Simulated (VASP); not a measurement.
HfIBr: single point with PBE+D3(BJ)

Slab: HfIBr, a slab with vacuum.

```
Hf Br I
1.0
     3.71605    0.00000    0.00000
    -1.85802    3.06494    0.00000
     0.00000    0.00000   32.00000
Hf Br I
1 1 1
Direct
  0.00033 0.00066 0.50194
  0.33872 0.67744 0.55956
  0.66095 0.32191 0.43850
```

The cell was built by a generator and needn't be a form met in nature.

The cell isn't the ideal one: strain along x +0.050, atoms relaxed.

```yaml
Program: VASP 6.6.1
Task: single point
Functional: PBE
Dispersion: D3(BJ)
Potentials_or_basis: VASP PAW PBE potentials, release 64 (Hf_pv, Br, I)
Cutoff: 520 eV
k_mesh: 15 × 15 × 1
Occupations: gaussian, width 0.1 eV
Spin: no spin polarisation
Dipole_correction: yes
Further_INCAR_settings: ALGO = Fast; EDIFF = 1e-07; NBANDS = 19
```

```json
{"Largest force": "0.056 eV/Å", "Band gap on the k mesh": "none (metal or under the smearing width)", "Dispersion energy per atom": "-0.271 eV"}
```

Forces on the atoms (eV/Å):
```
Hf   0.000 -0.005 -0.003
Br   0.000  0.006 -0.054
I    0.000  0.000  0.056
```

Levels at points of the mesh, in eV from the Fermi level:
| k point | band 9 | band 10 | band 11 | band 12 | band 13 | band 14 | band 15 | band 16 |
| --- | --- | --- | --- | --- | --- | --- | --- | --- |
| (0.00, 0.00, 0.00) | -3.91 | -2.39 | -2.06 | -0.97 | 0.23 | 0.75 | 1.67 | 2.08 |

Wall time 9.9 min on 1 thread of Intel(R) Xeon(R) Platinum 8375C CPU @ 2.90GHz (Ice Lake) (shared host), peak memory 0.83 GiB.

Spin-orbit coupling is left out, which matters for the levels of Hf, I.
